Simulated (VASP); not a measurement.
OSZICAR of a VASP run on TiS2 (1T layered):

### OSZICAR
```
       N       E                     dE             d eps       ncg     rms          rms(c)
DAV:   1     0.187218056971E+03    0.18722E+03   -0.10382E+04  1600   0.124E+03
DAV:   2    -0.567216875493E+01   -0.19289E+03   -0.19097E+03  1832   0.345E+02
DAV:   3    -0.234088136844E+02   -0.17737E+02   -0.17215E+02  2512   0.994E+01
DAV:   4    -0.238291955581E+02   -0.42038E+00   -0.42025E+00  2128   0.157E+01
DAV:   5    -0.238491007507E+02   -0.19905E-01   -0.19904E-01  2552   0.278E+00    0.147E+01
DAV:   6    -0.210275502145E+02    0.28216E+01   -0.41599E+01  2248   0.524E+01    0.115E+01
DAV:   7    -0.202541510440E+02    0.77340E+00   -0.21231E+01  2264   0.331E+01    0.585E+00
DAV:   8    -0.200455807240E+02    0.20857E+00   -0.46923E+00  2000   0.169E+01    0.317E+00
DAV:   9    -0.199514453342E+02    0.94135E-01   -0.66516E-01  2056   0.649E+00    0.655E-01
DAV:  10    -0.199519127945E+02   -0.46746E-03   -0.28181E-02  2000   0.138E+00    0.380E-01
DAV:  11    -0.199564023781E+02   -0.44896E-02   -0.36646E-02  2392   0.131E+00    0.513E-01
DAV:  12    -0.199520262042E+02    0.43762E-02   -0.26789E-02  2368   0.116E+00    0.690E-02
DAV:  13    -0.199521033300E+02   -0.77126E-04   -0.32719E-04  1752   0.151E-01    0.473E-02
DAV:  14    -0.199520823026E+02    0.21027E-04   -0.15946E-04  2288   0.101E-01    0.135E-02
DAV:  15    -0.199520833001E+02   -0.99751E-06   -0.20917E-05  2264   0.278E-02    0.648E-03
DAV:  16    -0.199520836769E+02   -0.37684E-06   -0.30960E-06  1376   0.136E-02
   1 F= -.19952084E+02 E0= -.19951941E+02  d E =-.199521E+02
       N       E                     dE             d eps       ncg     rms          rms(c)
DAV:   1    -0.199536819703E+02   -0.15987E-02   -0.57644E-02  1656   0.312E+00    0.296E-01
DAV:   2    -0.199527914671E+02    0.89050E-03   -0.41562E-03  1688   0.711E-01    0.132E-01
DAV:   3    -0.199524930173E+02    0.29845E-03   -0.17550E-03  2072   0.250E-01    0.734E-02
DAV:   4    -0.199524725244E+02    0.20493E-04   -0.72202E-04  2432   0.196E-01    0.466E-02
DAV:   5    -0.199524644769E+02    0.80475E-05   -0.79323E-05  2024   0.769E-02    0.240E-02
DAV:   6    -0.199524700850E+02   -0.56081E-05   -0.20596E-05  2632   0.279E-02    0.104E-02
DAV:   7    -0.199524714491E+02   -0.13642E-05   -0.19647E-06  1280   0.109E-02    0.270E-03
DAV:   8    -0.199524716688E+02   -0.21971E-06   -0.69352E-07   944   0.536E-03
   2 F= -.19952472E+02 E0= -.19952309E+02  d E =-.387992E-03
       N       E                     dE             d eps       ncg     rms          rms(c)
DAV:   1    -0.199532075714E+02   -0.73612E-03   -0.31327E-02  1656   0.230E+00    0.218E-01
DAV:   2    -0.199527238937E+02    0.48368E-03   -0.22480E-03  1640   0.522E-01    0.970E-02
DAV:   3    -0.199525597455E+02    0.16415E-03   -0.92710E-04  2096   0.186E-01    0.526E-02
DAV:   4    -0.199525532385E+02    0.65071E-05   -0.37952E-04  2400   0.141E-01    0.351E-02
DAV:   5    -0.199525481298E+02    0.51087E-05   -0.47725E-05  2048   0.590E-02    0.177E-02
DAV:   6    -0.199525515661E+02   -0.34362E-05   -0.11107E-05  2544   0.207E-02    0.771E-03
DAV:   7    -0.199525524626E+02   -0.89656E-06   -0.10780E-06  1040   0.843E-03
   3 F= -.19952552E+02 E0= -.19952382E+02  d E =-.468786E-03
       N       E                     dE             d eps       ncg     rms          rms(c)
DAV:   1    -0.199550482337E+02   -0.24967E-02   -0.65803E-02  1640   0.328E+00    0.403E-01
DAV:   2    -0.199554577619E+02   -0.40953E-03   -0.52043E-02  2088   0.192E+00    0.390E-01
DAV:   3    -0.199527540150E+02    0.27037E-02   -0.20090E-02  2152   0.100E+00    0.106E-01
DAV:   4    -0.199525824562E+02    0.17156E-03   -0.10420E-03  2144   0.280E-01    0.351E-02
DAV:   5    -0.199525893993E+02   -0.69432E-05   -0.92209E-05  2040   0.614E-02    0.290E-02
DAV:   6    -0.199525960153E+02   -0.66160E-05   -0.28783E-05  2400   0.441E-02    0.933E-03
DAV:   7    -0.199525961225E+02   -0.10715E-06   -0.92949E-06  2008   0.195E-02
   4 F= -.19952596E+02 E0= -.19952423E+02  d E =-.436599E-04
       N       E                     dE             d eps       ncg     rms          rms(c)
DAV:   1    -0.199530766203E+02   -0.48060E-03   -0.11708E-02  1640   0.139E+00    0.169E-01
DAV:   2    -0.199531319923E+02   -0.55372E-04   -0.89117E-03  2096   0.798E-01    0.164E-01
DAV:   3    -0.199526691577E+02    0.46283E-03   -0.36002E-03  2128   0.422E-01    0.466E-02
DAV:   4    -0.199526357381E+02    0.33420E-04   -0.20745E-04  2168   0.127E-01    0.152E-02
DAV:   5    -0.199526392871E+02   -0.35490E-05   -0.15432E-05  1984   0.258E-02    0.126E-02
DAV:   6    -0.199526426427E+02   -0.33556E-05   -0.52718E-06  2128   0.192E-02    0.379E-03
DAV:   7    -0.199526425319E+02    0.11079E-06   -0.16088E-06   984   0.938E-03
   5 F= -.19952643E+02 E0= -.19952470E+02  d E =-.900693E-04
```

Problem. Which electronic solver shows in the log?

Solution. It is blocked Davidson (ALGO = Normal, or the opening steps of other solvers). The INCAR had ALGO = Normal.

Problem. Can the final energy be trusted as converged?

Solution. The run converged. It stopped with EDIFF = 1E-6, NELM = 100, NSW = 60 and EDIFFG = -0.02 after 5 ionic steps (PBE GGA, plane waves, VASP's PBE PAW potentials (set 64)). Without a dispersion term in the relaxation, distances and binding between the weakly bound layers, chains or molecules are unreliable, and so is what depends on them.

The compound is TiS2 in the 1T layered structure. This run relaxes it. Symmetry was kept, so distortions that lower it aren't found. The start is the result of an earlier pass.
